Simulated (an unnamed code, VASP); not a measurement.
**One calculation of Si3As, two programs**

Contents of INCAR:

```
PREC = Accurate
ENCUT = 600
EDIFF = 1E-6
ISMEAR = 0
SIGMA = 0.1
LREAL = F
LASPH = T
NELM = 60
ALGO = Normal
ISIF = 3
LWAVE = F
LCHARG = F
GGA = PE
IBRION = 2
NSW = 100
EDIFFG = -0.01
```

The input KPOINTS:

```
Automatic mesh
0
Gamma
  12 12 10
```

The input POSCAR:

```
Si3As
1.0
    4.6927470936      0.0000000000      0.0000000000
   -2.3463735468      4.0640381966      0.0000000000
    0.0000000000      0.0000000000      4.8603527851
Si As
3 1
Direct
    0.0000000000      0.0000000000      0.5000000000
    0.3333333333      0.6666666667      0.0000000000
    0.6666666667      0.3333333333      0.0000000000
    0.0000000000      0.0000000000      0.0000000000
```

Input for the unnamed code:

```yaml
crystal:
  lattice:
    - [4.6927470936, 0.0, 0.0]
    - [-2.3463735468, 4.0640381966, 0.0]
    - [0.0, 0.0, 4.8603527851]
  atoms:
    - { symbol: Si, position: [0.0, 0.0, 0.5] }
    - { symbol: Si, position: [0.3333333333, 0.6666666667, 0.0] }
    - { symbol: Si, position: [0.6666666667, 0.3333333333, 0.0] }
    - { symbol: As, position: [0.0, 0.0, 0.0] }
basis:
  ecutwfc: 420
kpoints:
  mp_grid: { grid: [12, 12, 10] }
hamiltonian:
  xc: pbe
scf:
  occupations: { method: gaussian, width: 0.1 }
output:
  forces: true
  stress: true
  eigenvalues: true
  write_density: true
  write_potential: true
  elf: true
  volumetric_format: npy
relax:
  adjacent_minimum: "off"
  f_tol: 0.01
  max_steps: 80
  cell: { stress_tol: 0.05 }
```

Change from the starting cell: species swapped into the Li3N type (P6/mmm, No. 191).

Alike in both runs: task relaxation of cell and atoms; functional PBE; k mesh 12 × 12 × 10; occupations gaussian, width 0.1 eV; no spin polarisation.

```csv
,VASP,unnamed code
version,VASP 6.6.1,unnamed code
potentials or method,"VASP PAW PBE potentials, release 64 (Si, As)","scalar-relativistic, plane waves, PAW"
plane-wave cutoff (eV),600,420
valence electrons in the cell,17,27
```

|  | VASP | unnamed code | unnamed code less VASP |
| --- | --- | --- | --- |
| gap on the k mesh at the Fermi level, each at its own relaxed structure (eV) | none | none | - |
| relaxed volume (Å³/atom) | 22.63 | 22.57 | -0.057 |
| relaxed cell length with the largest relative difference (Å) | 4.900 | 4.890 | -0.0098 |
| energy change over the relaxation (meV/atom) | -5 | -6 | -0.3 |

A gap of «none» marks a metal or a gap that the smearing closes. The two sets of potentials don't hold the same shells in valence.

Time and hardware:

|  | unnamed code | VASP |
| --- | --- | --- |
| wall time | 29 s | not given |
| run on | 1 thread | 1 core |
| processor | Intel Xeon 6975P-C (Granite Rapids) | Intel Xeon Platinum 8488C (Sapphire Rapids) |
| launch command | `dft run input.yaml --threads 1 --pin off --max-ram 2048MiB --backend cpu --events-out ev --progress --plain --runs-dir out` | `mpirun -np 1 vasp_std > vasp.out` |

Each run was timed once on a shared host, so it is rough. The unnamed code's time covers its whole relaxation, of 5 steps. The unnamed code was a development build.
